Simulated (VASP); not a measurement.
Computed with r2SCAN+rVV10, VASP's PBE PAW potentials (set 64) (plane waves; VASP).

VASP ran on this input.

POSCAR:
```
Li2Se
1
    0.0000000000     2.9805482889     2.9805482889
    2.9805482889     0.0000000000     2.9805482889
    2.9805482889     2.9805482889     0.0000000000
Li Se
2 1
Direct
  0.2500000000   0.2500000000   0.2500000000
  0.7500000000   0.7500000000   0.7500000000
  1.0000000000   1.0000000000   0.0000000000
```

### INCAR
```
# general
SYSTEM   = Li2Se
PREC     = Accurate
ENCUT    = 520
LREAL    = F   # projection in real space or not
LASPH    = T   # aspherical one-centre terms

# electronic loop
EDIFF    = 1E-7   # SCF stop (eV)
NELM     = 100   # most electronic steps
ALGO     = Normal   # blocked Davidson
LMAXMIX  = 4   # l cut-off of mixed one-centre charges
LMIXTAU  = T

# smearing
ISMEAR   = -5   # tetrahedra, Bloechl

# functional
METAGGA  = R2SCAN
LUSE_VDW = T
BPARAM   = 11.95
CPARAM   = 0.0093

# ions
ISIF     = 2   # forces and stress, cell fixed

# output
LWAVE    = F
LCHARG   = F
LORBIT   = 11   # lm-projected
NEDOS    = 601   # DOS grid

# other
LEFG     = T
```

**KPOINTS**
```
K-points
0
gamma
 7 7 7
```

### KPOINTS_OPT
```
k-points along high-symmetry lines
10
Line-mode
Reciprocal
  0.000000   0.000000   0.000000 ! GAMMA
  0.500000   0.000000   0.500000 ! X

  0.500000   0.000000   0.500000 ! X
  0.625000   0.250000   0.625000 ! U

  0.375000   0.375000   0.750000 ! K
  0.000000   0.000000   0.000000 ! GAMMA

  0.000000   0.000000   0.000000 ! GAMMA
  0.500000   0.500000   0.500000 ! L

  0.500000   0.500000   0.500000 ! L
  0.500000   0.250000   0.750000 ! W

  0.500000   0.250000   0.750000 ! W
  0.500000   0.000000   0.500000 ! X
```

POTCAR, in this order: Li_sv Se (PBE.64 set). Program: vasp_std.

Output

OSZICAR:
```
       N       E                     dE             d eps       ncg     rms          rms(c)
DAV:   1     0.257391828058E+02    0.25739E+02   -0.60403E+03   400   0.121E+03
DAV:   2    -0.179711493829E+02   -0.43710E+02   -0.42116E+02   490   0.199E+02
DAV:   3    -0.244946407325E+02   -0.65235E+01   -0.65031E+01   688   0.572E+01
DAV:   4    -0.248176781896E+02   -0.32304E+00   -0.32273E+00   578   0.137E+01
DAV:   5    -0.248226992814E+02   -0.50211E-02   -0.50206E-02   614   0.169E+00    0.306E+00
DAV:   6    -0.231626024657E+02    0.16601E+01   -0.70830E-01   598   0.599E+00    0.227E+00
DAV:   7    -0.228335249681E+02    0.32908E+00   -0.24882E-01   430   0.525E+00    0.592E-01
DAV:   8    -0.237041749730E+02   -0.87065E+00   -0.47760E-01   438   0.519E+00    0.506E-01
DAV:   9    -0.234747482994E+02    0.22943E+00   -0.19670E-02   450   0.164E+00    0.437E-01
DAV:  10    -0.229788927901E+02    0.49586E+00   -0.11132E-01   400   0.326E+00    0.217E-01
DAV:  11    -0.230315351824E+02   -0.52642E-01   -0.62386E-02   410   0.361E+00    0.255E-01
DAV:  12    -0.230362290659E+02   -0.46939E-02   -0.27883E-03   634   0.672E-01    0.271E-01
DAV:  13    -0.230288381137E+02    0.73910E-02   -0.48660E-04   436   0.339E-01    0.243E-01
DAV:  14    -0.230928786514E+02   -0.64041E-01   -0.23722E-02   400   0.223E+00    0.108E-01
DAV:  15    -0.230932906247E+02   -0.41197E-03   -0.86082E-04   420   0.400E-01    0.993E-02
DAV:  16    -0.230932971451E+02   -0.65203E-05   -0.36802E-05   616   0.678E-02    0.971E-02
DAV:  17    -0.230934460314E+02   -0.14889E-03   -0.25168E-05   412   0.705E-02    0.102E-01
DAV:  18    -0.230937967225E+02   -0.35069E-03   -0.35640E-04   404   0.151E-01    0.527E-02
DAV:  19    -0.230939385528E+02   -0.14183E-03   -0.22074E-04   414   0.163E-01    0.481E-02
DAV:  20    -0.230939373207E+02    0.12321E-05   -0.37450E-05   404   0.674E-02    0.273E-02
DAV:  21    -0.230939327446E+02    0.45761E-05   -0.20674E-05   404   0.643E-02    0.935E-03
DAV:  22    -0.230940148197E+02   -0.82075E-04   -0.33847E-05   404   0.812E-02    0.124E-02
DAV:  23    -0.230940147225E+02    0.97260E-07   -0.49494E-06   420   0.335E-02    0.731E-03
DAV:  24    -0.230940150984E+02   -0.37599E-06   -0.15050E-06   410   0.191E-02    0.443E-03
DAV:  25    -0.230940148321E+02    0.26631E-06   -0.28553E-07   434   0.709E-03    0.261E-03
DAV:  26    -0.230940166777E+02   -0.18456E-05   -0.11270E-07   410   0.505E-03    0.102E-03
DAV:  27    -0.230940161235E+02    0.55427E-06   -0.74864E-08   208   0.435E-03    0.323E-04
DAV:  28    -0.230940162920E+02   -0.16854E-06   -0.22827E-08   208   0.221E-03    0.109E-04
DAV:  29    -0.230940160964E+02    0.19564E-06   -0.12769E-08   206   0.135E-03    0.638E-05
DAV:  30    -0.230940161396E+02   -0.43279E-07   -0.57373E-09   206   0.852E-04
   1 F= -.23094016E+02 E0= -.23094016E+02  d E =0.000000E+00
       N       E                     dE             ncg
       N       E                     dE             ncg
       N       E                     dE             ncg
```

File OUTCAR:
```
------------------------ aborting loop because EDIFF is reached ----------------------------------------
  FORCE on cell =-STRESS in cart. coord.  units (eV):
  Direction    XX          YY          ZZ          XY          YZ          ZX
  --------------------------------------------------------------------------------------
  Total       -0.0426069     -0.0426069     -0.0426069     -0.0000000      0.0000000      0.0000000
  in kB       -1.2890572     -1.2890572     -1.2890572     -0.0000000      0.0000000      0.0000000
  external PRESSURE =      -1.2890572 kB  Pullay stress =       0.0000000 kB
  volume of cell :       52.96
      direct lattice vectors                 reciprocal lattice vectors
     0.000000000  2.980548289  2.980548289    -0.167754370  0.167754370  0.167754370
     2.980548289  0.000000000  2.980548289     0.167754370 -0.167754370  0.167754370
     2.980548289  2.980548289  0.000000000     0.167754370  0.167754370 -0.167754370
 POSITION                                       TOTAL-FORCE (eV/Angst)
 -----------------------------------------------------------------------------------
      1.49027      1.49027      1.49027        -0.000000     -0.000000     -0.000000
      4.47082      4.47082      4.47082         0.000000      0.000000      0.000000
      0.00000      0.00000      0.00000         0.000000     -0.000000      0.000000
 -----------------------------------------------------------------------------------
    total drift:                                0.000000     -0.000000      0.000000
  FREE ENERGIE OF THE ION-ELECTRON SYSTEM (eV)
  ---------------------------------------------------
  free  energy   TOTEN  =       -23.0940161396 eV

  energy  without entropy=      -23.0940161396  energy(sigma->0) =      -23.09401614

 total charge

# of ion       s       p       d       tot
------------------------------------------
    1        2.015   0.018   0.000   2.033
    2        2.015   0.018   0.000   2.033
    3        1.414   2.563   0.004   3.981
--------------------------------------------------
tot          5.444   2.598   0.004   8.046

 Electric field gradients after diagonalization (V/A^2)
 (convention: |V_zz| > |V_xx| > |V_yy|)
----------------------------------------------------------------------
 ion       V_xx      V_yy      V_zz     asymmetry (V_yy - V_xx)/ V_zz
----------------------------------------------------------------------
   1      -0.004    -0.004     0.009       0.000
   2      -0.004    -0.004     0.009       0.000
   3       0.000     0.000    -0.001       0.000
```
(Selected blocks of OUTCAR.)

File OUTCAR:
```
 val. band max:        0.8242693948   @ k =   0.0000   0.0000   0.0000

 cond. band min:       4.3482665563   @ k =   0.4286   0.4286   0.0000


 Fermi energy:         0.8324284198

 k-point     1 :       0.0000    0.0000    0.0000
  band No.  band energies     occupation
      1     -45.2607      2.00000
      2     -45.2350      2.00000
      3     -11.0077      2.00000
      4       0.8242      2.00000
      5       0.8242      2.00000
      6       0.8243      2.00000
      7       4.9961      0.00000
      8       7.1196      0.00000
      9       7.1196      0.00000
     10       7.1202      0.00000

 k-point     2 :       0.1429    0.0000    0.0000
  band No.  band energies     occupation
      1     -45.2593      2.00000
      2     -45.2363      2.00000
      3     -10.9400      2.00000
      4       0.0244      2.00000
      5       0.7050      2.00000
      6       0.7050      2.00000
      7       5.5752      0.00000
      8       7.4198      0.00000
      9       7.4203      0.00000
     10       7.6332      0.00000

 k-point     3 :       0.2857    0.0000    0.0000
  band No.  band energies     occupation
      1     -45.2555      2.00000
      2     -45.2397      2.00000
      3     -10.7773      2.00000
      4      -1.2495      2.00000
      5       0.4697      2.00000
      6       0.4698      2.00000
      7       6.3073      0.00000
      8       7.6593      0.00000
      9       7.6597      0.00000
     10       8.7304      0.00000

 k-point     4 :       0.4286    0.0000    0.0000
  band No.  band energies     occupation
      1     -45.2503      2.00000
      2     -45.2446      2.00000
      3     -10.6346      2.00000
      4      -2.0505      2.00000
      5       0.3060      2.00000
      6       0.3061      2.00000
      7       6.7641      0.00000
      8       7.4399      0.00000
      9       7.4403      0.00000
     10       9.3725      0.00000

 k-point     5 :       0.1429    0.1429    0.0000
...
```

The compound is Li2Se in the antifluorite structure. It was relaxed first.
